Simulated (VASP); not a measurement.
# LuAlN2 (P4/mmm) in VASP: relaxation of cell and atoms with PBE

Aim: the relaxation of cell and atoms of LuAlN2 with PBE.

Program: VASP 6.6.1. These are calculated values, not measurements. Logs are shortened: lines on timing, memory, paths and dates and some standing lists are left out, and cuts for length are marked.

### Step 1. The cell of the first run

The structure is tetragonal, space group P4/mmm (No. 123). Conventional cell: a = 3.187 Å, b = 3.187 Å, c = 4.507 Å, α = 90.00°, β = 90.00°, γ = 90.00°. Al (site symmetry 4/mmm) has 6 N at 2.25 Å within 3.0 Å. Within 3.0 Å of N (site symmetry 4/mmm) lie 4 Lu at 2.25 Å and 2 Al at 2.25 Å. N (site symmetry 4/mmm) has 4 Al at 2.25 Å and 2 Lu at 2.25 Å within 3.0 Å. Within 3.0 Å of Lu (site symmetry 4/mmm) lie 6 N at 2.25 Å.

### Step 2. Relaxation of cell and atoms, PBE

INCAR

```
SYSTEM = LuAlN2
PREC = Accurate ; ENCUT = 600
EDIFF = 1E-6 ; ISMEAR = -1
SIGMA = 0.02 ; LREAL = .FALSE.
LASPH = .TRUE. ; NELM = 100
ALGO = Normal ; ISIF = 3
LWAVE = .FALSE. ; LCHARG = .FALSE.
GGA = PE ; IBRION = 2
NSW = 80 ; EDIFFG = -0.005
```

KPOINTS

```
regular mesh
0
G
  8 8 6
  0 0 0
```

POSCAR

```
LuAlN2
1.0
    3.1868171257      0.0000000000      0.0000000000
    0.0000000000      3.1868171257      0.0000000000
    0.0000000000      0.0000000000      4.5068400000
Al N Lu
1 2 1
Direct
    0.0000000000      0.0000000000      0.0000000000
    0.0000000000      0.0000000000      0.5000000000
    0.5000000000      0.5000000000      0.0000000000
    0.5000000000      0.5000000000      0.5000000000
```

Potentials or basis: VASP PAW PBE potentials, release 64 (Al, N, Lu).

On the command line:

```
$ cat potpaw_PBE.64/Al/POTCAR potpaw_PBE.64/N/POTCAR potpaw_PBE.64/Lu/POTCAR > POTCAR
$ mpirun -np 1 vasp_std > vasp.out
```

OUTCAR:

```text
SYSTEM = LuAlN2
   PREC = Accurate
   ENCUT = 600
   EDIFF = 1E-6
   ISMEAR = -1
   LREAL = .FALSE.
   LASPH = .TRUE.
   NELM = 100
   ISIF = 3
   GGA = PE
   IBRION = 2
   NSW = 80
   EDIFFG = -0.005

 ion  position               nearest neighbor table
   1  0.000  0.000  0.000-   3 2.25   3 2.25   3 2.25   3 2.25   2 2.25   2 2.25   4 3.19   4 3.19
                             4 3.19   4 3.19   4 3.19   4 3.19   4 3.19   4 3.19
   2  0.000  0.000  0.500-   4 2.25   4 2.25   4 2.25   4 2.25   1 2.25   1 2.25
   3  0.500  0.500  0.000-   1 2.25   1 2.25   1 2.25   1 2.25   4 2.25   4 2.25
   4  0.500  0.500  0.500-   2 2.25   2 2.25   2 2.25   2 2.25   3 2.25   3 2.25   1 3.19   1 3.19
                             1 3.19   1 3.19   1 3.19   1 3.19   1 3.19   1 3.19

  LATTYP: Found a simple tetragonal cell.
 ALAT       =     3.1868171257
 C/A-ratio  =     1.4142135624

  Lattice vectors:

 A1 = (   3.1868171257,   0.0000000000,   0.0000000000)
 A2 = (   0.0000000000,   3.1868171257,   0.0000000000)
 A3 = (   0.0000000000,   0.0000000000,   4.5068400000)

Analysis of symmetry for initial positions (statically):
=====================================================================
 Subroutine PRICEL returns:
 Original cell was already a primitive cell.

 Routine SETGRP: Setting up the symmetry group for a
 simple tetragonal supercell.

 Subroutine GETGRP returns: Found 16 space group operations
 (whereof 16 operations were pure point group operations)
 out of a pool of 16 trial point group operations.

The static configuration has the point symmetry D_4h.

Analysis of symmetry for dynamics (positions and initial velocities):
=====================================================================
 Subroutine PRICEL returns:
 Original cell was already a primitive cell.

 Routine SETGRP: Setting up the symmetry group for a
 simple tetragonal supercell.

 Subroutine GETGRP returns: Found 16 space group operations
 (whereof 16 operations were pure point group operations)
 out of a pool of 16 trial point group operations.

The dynamic configuration has the point symmetry D_4h.

 Subroutine INISYM returns: Found 16 space group operations
 (whereof 16 operations are pure point group operations),
 and found     1 'primitive' translations

----------------------------------------------------------------------------------------

                                     Primitive cell

  volume of cell :      45.7706

  direct lattice vectors                    reciprocal lattice vectors
     3.186817126  0.000000000  0.000000000     0.313792716  0.000000000  0.000000000
     0.000000000  3.186817126  0.000000000     0.000000000  0.313792716  0.000000000
     0.000000000  0.000000000  4.506840000     0.000000000  0.000000000  0.221884957

  length of vectors
     3.186817126  3.186817126  4.506840000     0.313792716  0.313792716  0.221884957

  position of ions in fractional coordinates (direct lattice)
     0.000000000  0.000000000  0.000000000
     0.000000000  0.000000000  0.500000000
     0.500000000  0.500000000  0.000000000
     0.500000000  0.500000000  0.500000000

  ion indices of the primitive-cell ions
   primitive index   ion index
                 1           1
                 2           2
                 3           3
                 4           4

----------------------------------------------------------------------------------------

 KPOINTS: regular mesh

Automatic generation of k-mesh.
 Grid dimensions read from file:
 generate k-points for:    8    8    6

 Generating k-lattice:

  Cartesian coordinates                     Fractional coordinates (reciprocal lattice)
     0.039224089  0.000000000  0.000000000     0.125000000  0.000000000  0.000000000
     0.000000000  0.039224089  0.000000000     0.000000000  0.125000000  0.000000000
     0.000000000  0.000000000  0.036980826     0.000000000  0.000000000  0.166666667

  Length of vectors
     0.039224089  0.039224089  0.036980826

  Shift w.r.t. Gamma in fractional coordinates (k-lattice)
     0.000000000  0.000000000  0.000000000

 Subroutine IBZKPT returns following result:
 ===========================================

 Found     60 irreducible k-points:

 Following reciprocal coordinates:
            Coordinates               Weight
  0.000000  0.000000  0.000000      1.000000
  0.125000  0.000000  0.000000      4.000000
  0.250000  0.000000  0.000000      4.000000
  0.375000  0.000000  0.000000      4.000000
  0.500000  0.000000  0.000000      2.000000
  0.125000  0.125000  0.000000      4.000000
[... 16 lines left out ...]
  0.375000  0.125000  0.166667     16.000000
  0.500000  0.125000  0.166667      8.000000
 [... further k-points ...]
   k-points           NKPTS =     60   k-points in BZ     NKDIM =     60   number of bands    NBANDS=     23
   number of dos      NEDOS =    301   number of ions     NIONS =      4
   total plane-waves  NPLWV =  28224
   dimension x,y,z NGX =    28 NGY =   28 NGZ =   36
   dimension x,y,z NGXF=    56 NGYF=   56 NGZF=   72
   ions per type =               1   2   1
   NGX,Y,Z   is equivalent  to a cutoff of  14.61, 14.61, 13.28 a.u.
   NGXF,Y,Z  is equivalent  to a cutoff of  29.21, 29.21, 26.56 a.u.
 SYSTEM =  LuAlN2
   PREC   = accura    normal or accurate (medium, high low for compatibility)
   ISTART =      0    job   : 0-new  1-cont  2-samecut
   ICHARG =      2    charge: 1-file 2-atom 10-const
   ISPIN  =      1    spin polarized calculation?
   LNONCOLLINEAR =      F non collinear calculations
   LSORBIT =      F    spin-orbit coupling
   LASPH  =      T    aspherical Exc in radial PAW
   ENCUT  =  600.0 eV  44.10 Ry    6.64 a.u.   6.36  6.36  9.00*2*pi/ulx,y,z
   NELM   =    100;   NELMIN=  2; NELMDL= -5     # of ELM steps
   EDIFF  = 0.1E-05   stopping-criterion for ELM
   LREAL  =      F    real-space projection
   EDIFFG = -.5E-02   stopping-criterion for IOM
   NSW    =     80    number of steps for IOM
   IBRION =      2    ionic relax: 0-MD 1-quasi-New 2-CG
   NFREE  =      1    steps in history (QN), initial steepest desc. (CG)
   ISIF   =      3    stress and relaxation
   ISYM   =      2    0-nonsym 1-usesym 2-fastsym
   POTIM  = 0.5000    time-step for ionic-motion
   TEBEG  =    0.0;   TEEND  =   0.0 temperature during run
   PSTRESS=    0.0 pullay stress
   NELECT =      38.0000    total number of electrons
   NUPDOWN=      -1.0000    fix difference up-down
   EMIN   =  10.00;   EMAX   =-10.00  energy-range for DOS
   EFERMI =   0.00;   METHOD = LEGACY
   ISMEAR =    -1;   SIGMA  =   0.02  broadening in eV -4-tet -1-fermi 0-gaus
   EFERMI_NEDOS =   21; number of points for ismear=-14 and -15
   IALGO  =     38    algorithm
   IMIX   =      4    mixing-type and parameters
     AMIX     =   0.40;   BMIX     =  1.00
     AMIX_MAG =   1.60;   BMIX_MAG =  1.00
  volume/ion in A,a.u.               =      11.44        77.22
  Fermi-wavevector in a.u.,A,eV,Ry     =   1.538653  2.907632 32.211135  2.367452
  Thomas-Fermi vector in A             =   2.644991
   LORBIT       =      0    0 simple, 1 ext, 2 COOP (PROOUT), +10 PAW based schemes
   GGA     = PE    functional components
   LHFCALC =     F    Hartree Fock is set to
   AEXX    =    0.0000 exact exchange contribution
   IVDW    =     0    specifies the selected vdW correction
   LEPSILON=     F    determine dielectric tensor
   LRPA    =     F    only Hartree local field effects (RPA)
 conjugate gradient relaxation of ions
 non-spin polarized calculation
  energy-cutoff  :      600.00
  volume of cell :       45.77
 maximum number of plane-waves:      1556
 NGX is ok and might be reduce to    28
   NGX = 13   NGY = 13   NGZ = 19

--------------------------------------- Ionic step        1  -------------------------------------------

 number of electron      38.0000000 magnetization

 Free energy of the ion-electron system (eV)
  ---------------------------------------------------
  ext. energy  EPLUGINS =         0.00000000
  ---------------------------------------------------
  free energy    TOTEN  =       -29.43805164 eV

  energy without entropy =      -29.43805160  energy(sigma->0) =      -29.43805162

------------------------ aborting loop because EDIFF is reached ----------------------------------------

  FORCE on cell =-STRESS in cart. coord.  units (eV):
  Direction    XX          YY          ZZ          XY          YZ          ZX
  --------------------------------------------------------------------------------------
  -------------------------------------------------------------------------------------
  Total        0.4770873      0.4770873      0.3997354      0.0000000      0.0000000      0.0000000
  in kB       16.7002137     16.7002137     13.9925470      0.0000000      0.0000000      0.0000000
  external PRESSURE =      15.7976581 kB  Pullay stress =       0.0000000 kB
[... 251 lines left out ...]
  energy  without entropy=      -29.4399972678  energy(sigma->0) =      -29.43999733

--------------------------------------- Ionic step        8  -------------------------------------------

 number of electron      38.0000005 magnetization

 Free energy of the ion-electron system (eV)
  ---------------------------------------------------
  ext. energy  EPLUGINS =         0.00000000
  ---------------------------------------------------
  free energy    TOTEN  =       -29.43999961 eV

  energy without entropy =      -29.43999949  energy(sigma->0) =      -29.43999955

 E-fermi :   6.1656     XC(G=0): -12.1138

 val. band max:        5.9529866262   @ k =   0.0000   0.0000   0.0000
 cond. band min:       6.3640034578   @ k =   0.0000   0.0000   0.0000
 fundamental gap:      0.4110168316
 Fermi energy:         6.1655745369

 k-point     1 :       0.0000    0.0000    0.0000
  band No.  band energies     occupation
      1     -48.2494      2.00000
      2     -19.2201      2.00000
      3     -18.8566      2.00000
      4     -18.8566      2.00000
      5      -9.5320      2.00000
      6      -7.6159      2.00000
[... 613 lines left out ...]
     22      11.5856      0.00000
     23      11.7717      0.00000

 [... further k-points ...]

------------------------ aborting loop because EDIFF is reached ----------------------------------------

  FORCE on cell =-STRESS in cart. coord.  units (eV):
  Direction    XX          YY          ZZ          XY          YZ          ZX
  --------------------------------------------------------------------------------------
  -------------------------------------------------------------------------------------
  Total        0.0097621      0.0097621      0.0103426      0.0000000      0.0000000      0.0000000
  in kB        0.3388692      0.3388692      0.3590183      0.0000000      0.0000000      0.0000000
  external PRESSURE =       0.3455856 kB  Pullay stress =       0.0000000 kB
[... 19 lines left out ...]
  FREE ENERGIE OF THE ION-ELECTRON SYSTEM (eV)
  ---------------------------------------------------
  free  energy   TOTEN  =       -29.4399996073 eV

  energy  without entropy=      -29.4399994896  energy(sigma->0) =      -29.43999955

 reached required accuracy - stopping structural energy minimisation
```

Wall time 5.8 min (1 thread of AMD EPYC 7R13 (Zen 3), shared host); peak memory 0.22 GiB.

What came out:

```yaml
Free_energy: -29.4400 eV
Relaxed_volume: 11.54 Å³/atom
Relaxed_cell: a = 3.197 Å, b = 3.197 Å, c = 4.516 Å, α = 90.00°, β = 90.00°, γ = 90.00°
Space_group_after_relaxing_to_0.1_Å: P4/mmm (No. 123)
Energy_gained_by_relaxing: 0.5 meV/atom
Ionic_steps: 8
Pressure_after_relaxing: 0.0 GPa
Band_gap_on_the_k_mesh: 0.41 eV
```

Step by step:
```tsv
step	energy change (eV)	largest force (eV/Å)	pressure (GPa)	volume (Å³)
1	0.0000	0.0000	1.58	45.77
2	-0.0003	0.0000	-1.36	46.52
3	-0.0019	0.0000	-0.03	46.16
4	-0.0019	0.0000	-0.05	46.15
5	-0.0014	0.0000	0.67	45.96
6	-0.0019	0.0000	0.20	46.14
7	-0.0019	0.0000	0.07	46.15
8	-0.0019	0.0000	0.03	46.16
```

Final structure:
```xyz
4
Lattice="3.1970 0.0000 0.0000 0.0000 3.1970 0.0000 0.0000 0.0000 4.5159" Properties=species:S:1:pos:R:3 pbc="T T T"
Al    0.0000    3.1970    0.0000
N     0.0000    3.1970    2.2580
N     1.5985    1.5985    0.0000
Lu    1.5985    1.5985    2.2580
```

Caveat: spin-orbit coupling is left out, which moves the levels of the heavy elements. A k mesh can miss the band edges.
